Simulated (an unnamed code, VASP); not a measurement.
# ZnSe in two plane-wave programs

Aim: how closely do two programs agree when they are given the same cell, functional and k mesh? The cell is generated by rule, not measured, and may not be a known phase. Of the first pair: The structure shown is the start of the unnamed-code relaxation below; VASP solves that cell, so the two are compared at the walk's first step.

Main program and level: unnamed code; plane waves, with VASP 6.6.1 beside it; r2SCAN.

### Step 1. The structure

Symmetry: R3m, No. 160, trigonal system. The conventional cell has a = 4.002 Å, b = 4.002 Å, c = 10.039 Å, α = 90.00°, β = 90.00°, γ = 120.00°. Zn has 4 Se at 2.46 to 2.51 Å nearest. Nearest to Se lie 4 Zn at 2.46 to 2.51 Å. Farther neighbours and most contacts between anions are not listed.

### Step 2. The unnamed code: relaxation, r2SCAN

The unnamed code runs on its default PAW (the set named soft_2) files.

The two programs are compared at the cell with which this relaxation starts, whose forces are those of its first step.

File input.yaml:

```yaml
crystal:
  lattice:
    - [4.002, 0.0, 0.0]
    - [-2.001, 3.4658336659, 0.0]
    - [0.0, 0.0, 10.0393512148]
  atoms:
    - { symbol: Zn, position: [0.0, 0.0, 0.0] }
    - { symbol: Se, position: [0.0, 0.0, 0.25] }
    - { symbol: Zn, position: [0.3333333333, 0.6666666667, 0.3333333333] }
    - { symbol: Se, position: [0.3333333333, 0.6666666667, 0.5833333333] }
    - { symbol: Zn, position: [0.6666666667, 0.3333333333, 0.6666666667] }
    - { symbol: Se, position: [0.6666666667, 0.3333333333, 0.9166666667] }
kpoints:
  mp_grid: { grid: [8, 8, 4] }
scf:
  occupations: { method: fixed }
  max_iter: 120
hamiltonian:
  xc: r2scan
output: {}
relax:
  f_tol: 0.01
  max_steps: 40
  cell: { fix: [a, b, angles] }
```

Started as:

```bash
> dft run input.yaml --threads 4 --pin off --max-ram 10240MiB --backend cpu --events-out ev --progress --plain --runs-dir out
```

Numbers of over 12 decimals in the logs are rounded to 6 here.

Output:

```text
Engine: dft, x86_64-unknown-linux-gnu
Pseudopotentials: kind: paw
Pseudopotential: Zn, paw, valence charge 12, recommended cutoff 500 eV (meta_gga), Zn.paw
Pseudopotential: Se, paw, valence charge 16, recommended cutoff 500 eV (meta_gga), Se.paw
Functional definition: r2SCAN
  parameter k0 = 0.174
  parameter k1 = 0.065
  parameter a1 = 4.9479
  exchange = r2scan_x(k0 = k0, k1 = k1, a1 = a1)
  correlation = r2scan_c
Crystal: 6 atoms, lattice volume = 139.248 Å³
Basis set: ecut = 500 eV, 3583 PW (Γ), exchange–correlation on 120×120×300 points (64 copies of the dense FFT grid, shifted against one another)
Bands: 51, of which v1, the nominal top of the filled ones, is band 42 counted from 1 (41 counted from 0)
Symmetry: 18 space group operations
Space group: R3m (ITA 160), of the structure as read, at distance tolerance 5.2e-5 Å
k-points: 35 of 256 (time reversal used)
Non-local potential: Zn, projectors of the file, l = 0: 2, l = 1: 2, l = 2: 3, l = 3: 1
Non-local potential: Se, projectors of the file, l = 0: 2, l = 1: 2, l = 2: 3, l = 3: 1
PAW form: soft (Blöchl's): semilocal exchange-correlation on the pseudo side does not see the compensation charge
PAW frozen core: Zn, regenerated for the run's functional (the file was generated under x = pbe(κ = 0.804, μ = 0.219515), c = pbe(β = 0.066725))
PAW frozen core: Se, regenerated for the run's functional (the file was generated under x = pbe(κ = 0.804, μ = 0.219515), c = pbe(β = 0.066725))
PAW one-centre angular grid: Zn, 590 points (default); XC on 261 of its mesh's 2673 points in the sphere
PAW one-centre angular grid: Se, 590 points (default); XC on 160 Gauss nodes
Initial density: superposition of atomic densities (neutral atoms: chi_scale 0, normalization atom), corrected by the library's trained network
Initial wavefunctions: pseudopotential atomic-orbital guess
Functional: x = r2scan, c = r2scan; τ floored in thin density (d = 2e-4 eV/Å³)
SCF iter   1: F=—  HF=-26416.480010 eV  |F-HF|=—  |Δ(HF+E_count)|=         —  Δρ=1.39e-2  dr2=1.25e-1  dr2_τ=1.58e-2  ethr=1.77e-3  ⟨swp⟩=5.1  Hψ=6161  notcnv=0  defer=215
preconditioner: auto → Resta (q_TF=auto, 2.508 Å⁻¹)  ε∞=4.8  [insulator: Δε(μ)=1.740 eV  Ē_g=11.843 eV  n_scr=38 (ndim 8)  ℏωp=23.1 eV  f_vac=0.124  ε∞_Penn≈4.8]
SCF iter   2: F=—  HF=-26416.470753 eV  |F-HF|=—  |Δ(HF+E_count)|=   9.26e-3  Δρ=1.96e-3  dr2=5.58e-3  dr2_τ=5.49e-4  ethr=1.48e-4  ⟨swp⟩=2.2  Hψ=3000  notcnv=0  defer=229
SCF iter   3: F=—  HF=-26416.467453 eV  |F-HF|=—  |Δ(HF+E_count)|=   3.30e-3  Δρ=2.98e-3  dr2=6.31e-3  dr2_τ=2.45e-5  ethr=6.65e-6  ⟨swp⟩=2.0  Hψ=2579  notcnv=0  defer=204
automatic band count: iteration 3 solves 50 bands in place of 51: the levels show a gap, and the empty bands left out lie too high to hold charge; the band table lists the bands solved (type scf.n_extra_bands for more)
SCF iter   4: F=—  HF=-26416.467050 eV  |F-HF|=—  |Δ(HF+E_count)|=   4.04e-4  Δρ=9.94e-4  dr2=8.84e-4  dr2_τ=7.57e-6  ethr=6.65e-6  ⟨swp⟩=3.0  Hψ=3063  notcnv=0  defer=205
SCF iter   5: F=—  HF=-26416.466918 eV  |F-HF|=—  |Δ(HF+E_count)|=   1.32e-4  Δρ=1.99e-4  dr2=5.74e-5  dr2_τ=1.22e-6  ethr=1.05e-6  ⟨swp⟩=2.0  Hψ=3197  notcnv=0  defer=205
SCF iter   6: F=—  HF=-26416.466971 eV  |F-HF|=—  |Δ(HF+E_count)|=   5.32e-5  Δρ=9.12e-5  dr2=1.09e-5  dr2_τ=8.16e-8  ethr=6.84e-8  ⟨swp⟩=2.0  Hψ=1974  notcnv=0  defer=92
SCF iter   7: F=—  HF=-26416.466972 eV  |F-HF|=—  |Δ(HF+E_count)|=   1.54e-6  Δρ=1.32e-5  dr2=2.50e-7  dr2_τ=6.23e-9  ethr=1.30e-8  ⟨swp⟩=2.0  Hψ=2604  notcnv=0  defer=92
SCF iter   8: F=-26416.466972 eV  HF=-26416.466972 eV  |F-HF|=9.28e-9  |Δ(HF+E_count)|=   1.32e-7  Δρ=6.44e-6  dr2=4.97e-8  dr2_τ=4.02e-10  ethr=1.19e-10  ⟨swp⟩=4.0  Hψ=6247  notcnv=0
SCF 1 converged in 8 iterations: F = -26416.466972 eV  dr2 = 4.97e-8
  greatest PAW one-centre occupation: 1.000 electrons in one spin orbital (limit 2), on the Se atom at site 5 (counted from 0), in its partial waves of l = 2
relax step   1: F+E_penalty+E_count = -26416.46697241 eV  Δ(F+E_penalty+E_count) = +0.000e0 eV  max|allowed force component| = 1.124e-1 eV/Å  Δτ_max = 0.0000 Å  P = -1.239 GPa  Ω = 139.248 Å³  fix = [a, b, alpha, beta, gamma]  reactions: a -0.394, b -0.394 GPa  (8 SCF iters, dr2 threshold 1.00e-7 eV, accepted)
[...]
relax step   3: F+E_penalty+E_count = -26416.49668331 eV  Δ(F+E_penalty+E_count) = -1.596e-3 eV  max|allowed force component| = 2.061e-2 eV/Å  Δτ_max = 0.0035 Å  P = +0.154 GPa  Ω = 136.071 Å³  energy of the carried Pulay correction = +4.790e-4 eV  fix = [a, b, alpha, beta, gamma]  reactions: a +0.216, b +0.216 GPa  (5 SCF iters, dr2 threshold 6.00e-7 eV, accepted)
[...]
relax step   4: F+E_penalty+E_count = -26416.49682788 eV  Δ(F+E_penalty+E_count) = -1.446e-4 eV  max|allowed force component| = 9.953e-4 eV/Å  Δτ_max = 0.0023 Å  P = +0.100 GPa  Ω = 136.180 Å³  energy of the carried Pulay correction = +4.622e-4 eV  fix = [a, b, alpha, beta, gamma]  reactions: a +0.145, b +0.145 GPa  (6 SCF iters, dr2 threshold 2.65e-8 eV, accepted)
[...]
relax step   5: F+E_penalty+E_count = -26416.49643291 eV  Δ(F+E_penalty+E_count) = +3.950e-4 eV  max|allowed force component| = 1.015e-3 eV/Å  Δτ_max = 0.0000 Å  P = +0.096 GPa  Ω = 136.180 Å³  fix = [a, b, alpha, beta, gamma]  reactions: a +0.143, b +0.143 GPa  stress off target by 2.28e-3 GPa on what of the cell is left free  SCF on the basis re-selected at this cell (its energy is not comparable with the rows above)  (6 SCF iters)
basis re-selected at this cell: Δ(F+E_penalty+E_count) = +3.950e-4 eV, ΔP = -0.004 GPa vs the last step (what re-selecting the basis moved, of the pressure what is left beyond the Pulay correction that the steps carried, after the strain that the cell walked since its last selection, with what the two solves' SCF thresholds leave and, on support functions, any second-order correction that the steps lacked; it is no measure of the basis error at this ecutwfc). The dense FFT grid was sized anew with the basis: this SCF ran on 30×30×72 points, the steps before it on 30×30×75, so part of this shift can come from that change (see relax.cell in the input reference). [rest of the remark cut]
SCF converged after 6 iterations
Free energy (F): -26416.496433 eV
Harris-Foulkes:  -26416.496433 eV  (|F-HF|=2.91e-11)
Internal energy: -26416.496433 eV  (E = F + TS)
E sigma→0 (E₀):  -26416.496433 eV
Fermi energy:    6.505066 eV
--- Per-component energies (eV) ---
  E_band       = -1196.807891
  E_kinetic    = 748.777857
  E_local      = -13181.729145  (includes V_loc(G=0)·N_el)
  E_nonlocal   = 68.770461
  E_hartree    = 6116.636333
  E_xc         = -666.756265
  E_vxc        = -477.943515  (∫ρ·V_xc dr)
  E_paw        = -11326.351843  (= ΣΔE_a)
  E_vpaw       = -612.190352  (= ΣTr[D̂ρ^β])
  E_aug_tail   = -0.000704  (compensation charges beyond the density's cutoff)
  E_vtau       = 24.234931  (kinetic-family band-sum trace: ∫τ·v_τ [+ j·A + Jᵃ·Aᵃ] dr)
  E_ewald      = -8170.000960
  E_core_change = -5.842167  (= ΣΔE_core)
  E_smearing   = -0.000000  (= −TS)
  E_closure    = -0.000000  (closes the sum)
  Σ components = -26416.496433   (vs F -26416.496433, Δ=0.00e0)
--- Forces (eV/Å), atoms counted from 1 ---
  atom   1  Zn     0.00000000     0.00000000     0.00101617
  atom   2  Se     0.00000000    -0.00000000    -0.00101309
  atom   3  Zn    -0.00000000     0.00000000     0.00101617
  atom   4  Se     0.00000000    -0.00000000    -0.00101309
  atom   5  Zn    -0.00000000     0.00000000     0.00101617
  atom   6  Se    -0.00000000    -0.00000000    -0.00101309
  max |Σ_I F_I| component: 9.25e-6 eV/Å
--- Stress (GPa, compression-positive) ---
        0.142735       0.000000      -0.000000
        0.000000       0.142735      -0.000000
       -0.000000      -0.000000       0.002283
  P = ⅓ Tr σ = 0.0959 GPa (0.959 kbar)
--- Relaxed structure (4 steps of the walk, 4 accepted, 1 SCFs on fresh bases) ---
  F+E_penalty+E_count = -26416.49643291 eV   max|allowed force component| = 1.015e-3 eV/Å   (the final SCF, on the basis selected at the relaxed cell)
  cell:  # Å, volume = 136.1805 Å³
    - [4.002000, 0, 0]
    - [-2.001000, 3.465834, 0]
    - [0, 0, 9.818157]
  atoms:
    - { symbol: Zn, position: [0, 0, 8.030604085410471e-5] }
    - { symbol: Se, position: [0, 0, 0.249920] }
    - { symbol: Zn, position: [0.333333, 0.666667, 0.333414] }
    - { symbol: Se, position: [0.333333, 0.666667, 0.583253] }
    - { symbol: Zn, position: [0.666667, 0.333333, 0.666747] }
    - { symbol: Se, position: [0.666667, 0.333333, 0.916586] }
```

Elapsed: 27 s, on 4 threads of Intel Xeon Platinum 8488C (Sapphire Rapids), shared host; peak memory 0.95 GiB.

### Step 3. VASP: single point, r2SCAN, start cell, pair 1

The same cell, functional and mesh now go to VASP, with its own data sets.

Lines of VASP's logs that name or quote its potential files are left out.

File INCAR:

```
SYSTEM = ZnSe
PREC = Accurate
ENCUT = 440
EDIFF = 1E-06
NELM = 120
ISMEAR = 0
SIGMA = 0.01
LREAL = .FALSE.
ALGO = Normal
METAGGA = R2SCAN
LASPH = .TRUE.
NBANDS = 33
LORBIT = 11
LWAVE = .FALSE.
LCHARG = .FALSE.
ISIF = 2
GGA_COMPAT = .FALSE.
EFERMI = MIDGAP
LMIXTAU = .TRUE.
KPAR = 2
```

File POSCAR:

```
ZnSe
1.0
    4.0020000000      0.0000000000      0.0000000000
   -2.0010000000      3.4658340000      0.0000000000
    0.0000000000      0.0000000000     10.0393510000
Zn Se
3 3
Direct
    0.0000000000      0.0000000000      0.0000000000
    0.3333333333      0.6666666667      0.3333333001
    0.6666666667      0.3333333333      0.6666666999
    0.0000000000      0.0000000000      0.2500000249
    0.3333333333      0.6666666667      0.5833333250
    0.6666666667      0.3333333333      0.9166667248
```

File KPOINTS:

```
Automatic mesh
0
Gamma
8 8 4
0 0 0
```

PAW data sets: Zn and Se (PBE family, release 64).

Started as:

```bash
> mpirun -np 2 vasp_std
```

Output:

```text
[banner, memory and clock lines left out]
running    2 mpi-ranks, on    1 nodes
 distrk:  each k-point on    1 cores,    2 groups
 distr:  one band on    1 cores,    1 groups

 POSCAR found type information on POSCAR ZnSe
 POSCAR found :  2 types and       6 ions
|                                                                             |
|               ----> ADVICE to this user running VASP <----                  |
|                                                                             |
|     You enforced a specific xc type in the INCAR file but a different       |
|     [... a line on the potential file left out ...]
|     I HOPE YOU KNOW WHAT YOU ARE DOING!                                     |
|                                                                             |

 LDA part: xc-table for (None), standard interpolation
 POSCAR, INCAR and KPOINTS ok, starting setup
 FFT: planning ... GRIDC
 FFT: planning ... GRID_SOFT
 FFT: planning ... GRID
 WAVECAR not read
 entering main loop
       N       E                     dE             d eps       ncg     rms          rms(c)
DAV:   1     0.303046605009E+03    0.30305E+03   -0.23536E+04  2310   0.171E+03
DAV:   2    -0.439618304536E+02   -0.34701E+03   -0.33845E+03  2390   0.376E+02
DAV:   3    -0.821197994798E+02   -0.38158E+02   -0.37823E+02  2721   0.127E+02
DAV:   4    -0.830607625079E+02   -0.94096E+00   -0.93918E+00  2606   0.199E+01
DAV:   5    -0.830683987788E+02   -0.76363E-02   -0.76330E-02  2782   0.168E+00    0.842E+00
DAV:   6    -0.791028509449E+02    0.39655E+01   -0.43484E+00  2884   0.430E+01    0.740E+00
DAV:   7    -0.753007349122E+02    0.38021E+01   -0.11644E+00  2343   0.993E+00    0.360E+00
DAV:   8    -0.758053187901E+02   -0.50458E+00   -0.35770E-01  2325   0.514E+00    0.638E-01
DAV:   9    -0.733460467462E+02    0.24593E+01   -0.10496E+00  2335   0.680E+00    0.785E-01
DAV:  10    -0.741807143000E+02   -0.83467E+00   -0.22842E-01  2324   0.372E+00    0.506E-01
DAV:  11    -0.742569232406E+02   -0.76209E-01   -0.94570E-03  2728   0.703E-01    0.496E-01
DAV:  12    -0.744494617806E+02   -0.19254E+00   -0.28467E-02  2408   0.993E-01    0.319E-01
DAV:  13    -0.746894764478E+02   -0.24001E+00   -0.14687E-01  2402   0.227E+00    0.584E-01
DAV:  14    -0.746678012180E+02    0.21675E-01   -0.21459E-02  2606   0.126E+00    0.390E-01
[...]
DAV:  24    -0.746887888582E+02    0.23367E-04   -0.23763E-05  2407   0.369E-02    0.193E-02
DAV:  25    -0.746888085823E+02   -0.19724E-04   -0.12515E-05  2392   0.333E-02    0.162E-02
DAV:  26    -0.746887978685E+02    0.10714E-04   -0.56074E-06  2366   0.274E-02    0.900E-03
DAV:  27    -0.746888077217E+02   -0.98532E-05   -0.50965E-06  2269   0.239E-02    0.528E-03
DAV:  28    -0.746888024013E+02    0.53204E-05   -0.17871E-06  1472   0.106E-02    0.403E-03
DAV:  29    -0.746888035208E+02   -0.11195E-05   -0.15872E-07  1161   0.313E-03    0.272E-03
DAV:  30    -0.746888022698E+02    0.12509E-05   -0.18011E-07  1161   0.287E-03    0.149E-03
DAV:  31    -0.746888027901E+02   -0.52028E-06   -0.69302E-08  1161   0.181E-03
   1 F= -.74688803E+02 E0= -.74688803E+02  d E =0.000000E+00
```

(Continued in part 2 of 2.)

[Lines on the potential files, build, host, timing and source positions are cut from VASP's logs without a mark.]

[Logs are printed without paths, hosts, clocks, repeated set-up lines and the standing remarks that a program may print on its own settings, such as how far it seeks lower states.]

[Hosts, paths, dates, database ids (printed as entryN), source tags and the programs' standing remarks are cut or masked in the printed files.]

[VASP runs that did not converge can be left out without a line of their own.]
